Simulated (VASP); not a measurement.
# TiCl2 (Fm-3m) in VASP: single point with PBE+U

Aim: the single point of TiCl2 with PBE+U.

All numbers are computed with VASP 6.6.1; they aren't measurements. Logs are shortened: lines on timing, memory, paths and dates and some standing lists are left out, and cuts for length are marked.

**1. The cell of the first run**

It takes space group Fm-3m (No. 225, cubic). Conventional cell: a = 6.129 Å, b = 6.129 Å, c = 6.129 Å, α = 90.00°, β = 90.00°, γ = 90.00°. Within 3.5 Å of Ti (site symmetry m-3m) lie 8 Cl at 2.65 Å. Cl (site symmetry -43m) has 4 Ti at 2.65 Å and 6 Cl at 3.06 Å within 3.5 Å.

**2. Single point, PBE+U**

File INCAR:

```
  ALGO = Normal
  EDIFF = 1E-6
  ENCUT = 500
  GGA = PE
  GGA_COMPAT = False
  ISIF = 2
  ISMEAR = 0
  LASPH = True
  LCHARG = True
  LDAU = True
  LDAUJ = 0 0
  LDAUL = 2 -1
  LDAUPRINT = 1
  LDAUTYPE = 2
  LDAUU = 4 0
  LELF = True
  LMAXMIX = 4
  LREAL = False
  LVHAR = True
  LWAVE = False
  NBANDS = 20
  NELM = 200
  PREC = Accurate
  SIGMA = 0.02
```

File KPOINTS:

```
k-points
0
Gamma
  6 6 6
```

File POSCAR:

```
TiCl2
1.0
    0.0000000000      3.0644116994      3.0644116994
    3.0644116994      0.0000000000      3.0644116994
    3.0644116994      3.0644116994      0.0000000000
Ti Cl
1 2
Direct
    0.0000000000      0.0000000000      0.0000000000
    0.2500000000      0.2500000000      0.2500000000
    0.7500000000      0.7500000000      0.7500000000
```

Potentials or basis: VASP PAW PBE potentials, release 64 (Ti_sv, Cl).

The run is started by

```
cat potpaw_PBE.64/Ti_sv/POTCAR potpaw_PBE.64/Cl/POTCAR > POTCAR
mpirun -np 1 vasp_std > vasp.out
```

OUTCAR:

```text
EDIFF = 1E-6
   ENCUT = 500
   GGA = PE
   ISIF = 2
   ISMEAR = 0
   LASPH = True
   LREAL = False
   NELM = 200
   PREC = Accurate

 ion  position               nearest neighbor table
   1  0.000  0.000  0.000-   3 2.65   3 2.65   3 2.65   2 2.65   2 2.65   2 2.65   3 2.65   2 2.65

   2  0.250  0.250  0.250-   1 2.65   1 2.65   1 2.65   1 2.65
   3  0.750  0.750  0.750-   1 2.65   1 2.65   1 2.65   1 2.65

  LATTYP: Found a face centered cubic cell.
 ALAT       =     6.1288233988

  Lattice vectors:

 A1 = (   0.0000000000,   3.0644116994,   3.0644116994)
 A2 = (   3.0644116994,   0.0000000000,   3.0644116994)
 A3 = (   3.0644116994,   3.0644116994,   0.0000000000)

Analysis of symmetry for initial positions (statically):
=====================================================================
 Subroutine PRICEL returns:
 Original cell was already a primitive cell.

 Routine SETGRP: Setting up the symmetry group for a
 face centered cubic supercell.

 Subroutine GETGRP returns: Found 48 space group operations
 (whereof 48 operations were pure point group operations)
 out of a pool of 48 trial point group operations.

The static configuration has the point symmetry O_h .

Analysis of symmetry for dynamics (positions and initial velocities):
=====================================================================
 Subroutine PRICEL returns:
 Original cell was already a primitive cell.

 Routine SETGRP: Setting up the symmetry group for a
 face centered cubic supercell.

 Subroutine GETGRP returns: Found 48 space group operations
 (whereof 48 operations were pure point group operations)
 out of a pool of 48 trial point group operations.

The dynamic configuration has the point symmetry O_h .

 Subroutine INISYM returns: Found 48 space group operations
 (whereof 48 operations are pure point group operations),
 and found     1 'primitive' translations

----------------------------------------------------------------------------------------

                                     Primitive cell

  volume of cell :      57.5534

  direct lattice vectors                    reciprocal lattice vectors
     0.000000000  3.064411699  3.064411699    -0.163163455  0.163163455  0.163163455
     3.064411699  0.000000000  3.064411699     0.163163455 -0.163163455  0.163163455
     3.064411699  3.064411699  0.000000000     0.163163455  0.163163455 -0.163163455

  length of vectors
     4.333732586  4.333732586  4.333732586     0.282607394  0.282607394  0.282607394

  position of ions in fractional coordinates (direct lattice)
     0.000000000  0.000000000  0.000000000
     0.250000000  0.250000000  0.250000000
     0.750000000  0.750000000  0.750000000

  ion indices of the primitive-cell ions
   primitive index   ion index
                 1           1
                 2           2
                 3           3

----------------------------------------------------------------------------------------

 KPOINTS: k-points

Automatic generation of k-mesh.
 Grid dimensions read from file:
 generate k-points for:    6    6    6

 Generating k-lattice:

  Cartesian coordinates                     Fractional coordinates (reciprocal lattice)
    -0.027193909  0.027193909  0.027193909     0.166666667  0.000000000  0.000000000
     0.027193909 -0.027193909  0.027193909     0.000000000  0.166666667  0.000000000
     0.027193909  0.027193909 -0.027193909     0.000000000  0.000000000  0.166666667

  Length of vectors
     0.047101232  0.047101232  0.047101232
[... 28 lines left out ...]
   number of dos      NEDOS =    301   number of ions     NIONS =      3
   total plane-waves  NPLWV =  32768
   dimension x,y,z NGX =    32 NGY =   32 NGZ =   32
   dimension x,y,z NGXF=    64 NGYF=   64 NGZF=   64
   ions per type =               1   2
   NGX,Y,Z   is equivalent  to a cutoff of  12.28, 12.28, 12.28 a.u.
   NGXF,Y,Z  is equivalent  to a cutoff of  24.55, 24.55, 24.55 a.u.
 SYSTEM =  unknown system
   PREC   = accura    normal or accurate (medium, high low for compatibility)
   ISTART =      0    job   : 0-new  1-cont  2-samecut
   ICHARG =      2    charge: 1-file 2-atom 10-const
   ISPIN  =      1    spin polarized calculation?
   LNONCOLLINEAR =      F non collinear calculations
   LSORBIT =      F    spin-orbit coupling
   LASPH  =      T    aspherical Exc in radial PAW
   ENCUT  =  500.0 eV  36.75 Ry    6.06 a.u.   7.90  7.90  7.90*2*pi/ulx,y,z
   NELM   =    200;   NELMIN=  2; NELMDL= -5     # of ELM steps
   EDIFF  = 0.1E-05   stopping-criterion for ELM
   LREAL  =      F    real-space projection
   EDIFFG = 0.1E-04   stopping-criterion for IOM
   NSW    =      0    number of steps for IOM
   IBRION =     -1    ionic relax: 0-MD 1-quasi-New 2-CG
   NFREE  =      0    steps in history (QN), initial steepest desc. (CG)
   ISIF   =      2    stress and relaxation
   ISYM   =      2    0-nonsym 1-usesym 2-fastsym
   POTIM  = 0.5000    time-step for ionic-motion
   TEBEG  =    0.0;   TEEND  =   0.0 temperature during run
   PSTRESS=    0.0 pullay stress
   NELECT =      26.0000    total number of electrons
   NUPDOWN=      -1.0000    fix difference up-down
   EMIN   =  10.00;   EMAX   =-10.00  energy-range for DOS
   EFERMI =   0.00;   METHOD = LEGACY
   ISMEAR =     0;   SIGMA  =   0.02  broadening in eV -4-tet -1-fermi 0-gaus
   EFERMI_NEDOS =   21; number of points for ismear=-14 and -15
   IALGO  =     38    algorithm
   IMIX   =      4    mixing-type and parameters
     AMIX     =   0.40;   BMIX     =  1.00
     AMIX_MAG =   1.60;   BMIX_MAG =  1.00
  volume/ion in A,a.u.               =      19.18       129.46
  Fermi-wavevector in a.u.,A,eV,Ry     =   1.256152  2.373783 21.468873  1.577918
  Thomas-Fermi vector in A             =   2.389874
   LORBIT       =      0    0 simple, 1 ext, 2 COOP (PROOUT), +10 PAW based schemes
 LDA+U is selected, type is set to LDAUTYPE =  2
   angular momentum for each species LDAUL =     2   -1
   U (eV)           for each species LDAUU =   4.0  0.0
   J (eV)           for each species LDAUJ =   0.0  0.0
   GGA     = PE    functional components
   LHFCALC =     F    Hartree Fock is set to
   AEXX    =    0.0000 exact exchange contribution
   IVDW    =     0    specifies the selected vdW correction
   LEPSILON=     F    determine dielectric tensor
   LRPA    =     F    only Hartree local field effects (RPA)
 non-spin polarized calculation
 Gauss-broadening in eV      SIGMA  =   0.02
  energy-cutoff  :      500.00
  volume of cell :       57.55
 maximum number of plane-waves:      1476
   NGX = 15   NGY = 15   NGZ = 15

atom =   1  type =  1  l = 2

 onsite density matrix

spin component  1

  0.0651  0.0000  0.0000 -0.0000  0.0000
  0.0000  0.0651  0.0000  0.0000  0.0000
  0.0000  0.0000  0.3617 -0.0000  0.0000
 -0.0000  0.0000 -0.0000  0.0651  0.0000
  0.0000  0.0000  0.0000  0.0000  0.3617

spin component  2

  0.0651  0.0000  0.0000 -0.0000  0.0000
  0.0000  0.0651  0.0000  0.0000  0.0000
  0.0000  0.0000  0.3617 -0.0000  0.0000
 -0.0000  0.0000 -0.0000  0.0651  0.0000
  0.0000  0.0000  0.0000  0.0000  0.3617

 occupancies and eigenvectors

  o =  0.0651  v =  1.0000  0.0000  0.0000  0.0000  0.0000  0.0000  0.0000  0.0000  0.0000  0.0000      0.0000  0.0000  0.0000  0.0000  0.0000  0.0000  0.0000  0.0000  0.0000  0.0000
  o =  0.0651  v =  0.0000  0.0000  0.0000  0.0000  0.0000  1.0000  0.0000  0.0000  0.0000  0.0000      0.0000  0.0000  0.0000  0.0000  0.0000  0.0000  0.0000  0.0000  0.0000  0.0000
  o =  0.0651  v =  0.0000  0.0739 -0.0000  0.9973  0.0000  0.0000  0.0000  0.0000  0.0000  0.0000      0.0000  0.0000  0.0000  0.0000  0.0000  0.0000  0.0000  0.0000  0.0000  0.0000
  o =  0.0651  v =  0.0000  0.0000  0.0000  0.0000  0.0000  0.0000  0.0739 -0.0000  0.9973  0.0000      0.0000  0.0000  0.0000  0.0000  0.0000  0.0000  0.0000  0.0000  0.0000  0.0000
  o =  0.0651  v =  0.0000 -0.9973 -0.0000  0.0739 -0.0000  0.0000  0.0000  0.0000  0.0000  0.0000      0.0000  0.0000  0.0000  0.0000  0.0000  0.0000  0.0000  0.0000  0.0000  0.0000
  o =  0.0651  v =  0.0000  0.0000  0.0000  0.0000  0.0000  0.0000 -0.9973 -0.0000  0.0739 -0.0000      0.0000  0.0000  0.0000  0.0000  0.0000  0.0000  0.0000  0.0000  0.0000  0.0000
  o =  0.3617  v =  0.0000 -0.0000 -0.9984  0.0000  0.0567  0.0000  0.0000  0.0000  0.0000  0.0000      0.0000  0.0000  0.0000  0.0000  0.0000  0.0000  0.0000  0.0000  0.0000  0.0000
  o =  0.3617  v =  0.0000  0.0000  0.0000  0.0000  0.0000  0.0000 -0.0000 -0.9984  0.0000  0.0567      0.0000  0.0000  0.0000  0.0000  0.0000  0.0000  0.0000  0.0000  0.0000  0.0000
  o =  0.3617  v =  0.0000  0.0000  0.0000  0.0000  0.0000  0.0000  0.0000  0.0567 -0.0000  0.9984      0.0000  0.0000  0.0000  0.0000  0.0000  0.0000  0.0000  0.0000  0.0000  0.0000
  o =  0.3617  v =  0.0000  0.0000  0.0567 -0.0000  0.9984  0.0000  0.0000  0.0000  0.0000  0.0000      0.0000  0.0000  0.0000  0.0000  0.0000  0.0000  0.0000  0.0000  0.0000  0.0000

 number of electron      25.9999995 magnetization

 Free energy of the ion-electron system (eV)
  ---------------------------------------------------
  ext. energy  EPLUGINS =         0.00000000
  ---------------------------------------------------
  free energy    TOTEN  =       -11.50464393 eV

  energy without entropy =      -11.50182828  energy(sigma->0) =      -11.50323611

 E-fermi :   7.1666     XC(G=0): -10.0418

 val. band max:        7.1579413269   @ k =   0.3333   0.0000   0.0000
 cond. band min:       7.1708085431   @ k =   0.5000   0.1667   0.0000
 fundamental gap:      0.0128672162
 Fermi energy:         7.1665632659

 k-point     1 :       0.0000    0.0000    0.0000
  band No.  band energies     occupation
      1     -51.4487      2.00000
      2     -27.7016      2.00000
      3     -27.7016      2.00000
      4     -27.7016      2.00000
      5     -11.2369      2.00000
      6      -8.9566      2.00000
[... 357 lines left out ...]
     19      13.3196      0.00000
     20      13.7033      0.00000

------------------------ aborting loop because EDIFF is reached ----------------------------------------

  FORCE on cell =-STRESS in cart. coord.  units (eV):
  Direction    XX          YY          ZZ          XY          YZ          ZX
  --------------------------------------------------------------------------------------
  -------------------------------------------------------------------------------------
  Total        1.5843008      1.5843008      1.5843008     -0.0000000     -0.0000000      0.0000000
  in kB       44.1038895     44.1038895     44.1038895     -0.0000000     -0.0000000      0.0000000
  external PRESSURE =      44.1038895 kB  Pullay stress =       0.0000000 kB

 VOLUME and BASIS-vectors are now :
 -----------------------------------------------------------------------------
  energy-cutoff  :      500.00
  volume of cell :       57.55
      direct lattice vectors                 reciprocal lattice vectors
     0.000000000  3.064411699  3.064411699    -0.163163455  0.163163455  0.163163455
     3.064411699  0.000000000  3.064411699     0.163163455 -0.163163455  0.163163455
     3.064411699  3.064411699  0.000000000     0.163163455  0.163163455 -0.163163455

 POSITION                                       TOTAL-FORCE (eV/Angst)
 -----------------------------------------------------------------------------------
      0.00000      0.00000      0.00000         0.000000      0.000000      0.000000
      1.53221      1.53221      1.53221        -0.000000     -0.000000     -0.000000
      4.59662      4.59662      4.59662        -0.000000      0.000000      0.000000
 -----------------------------------------------------------------------------------
    total drift:                                0.000000     -0.000000      0.000000

  FREE ENERGIE OF THE ION-ELECTRON SYSTEM (eV)
  ---------------------------------------------------
  free  energy   TOTEN  =       -11.5046439282 eV

  energy  without entropy=      -11.5018282834  energy(sigma->0) =      -11.50323611
```

Wall time 16 s (1 thread of Intel Xeon 8481C, shared host); peak memory 0.18 GiB.

What came out:

```yaml
Free_energy: -11.5046 eV
Pressure: 4.4 GPa
Band_gap_on_the_k_mesh: zero (bands 13 and 14 overlap by 0.49 eV)
```

Eigenvalues of the final occupation matrices:
```csv
site,spin,trace,eigenvalues
site 1 d,1,0.92,0.07 0.07 0.07 0.36 0.36
site 1 d,2,0.92,0.07 0.07 0.07 0.36 0.36
```

Caveat: the cell stands under pressure; U without spin polarisation on a metal has little footing.
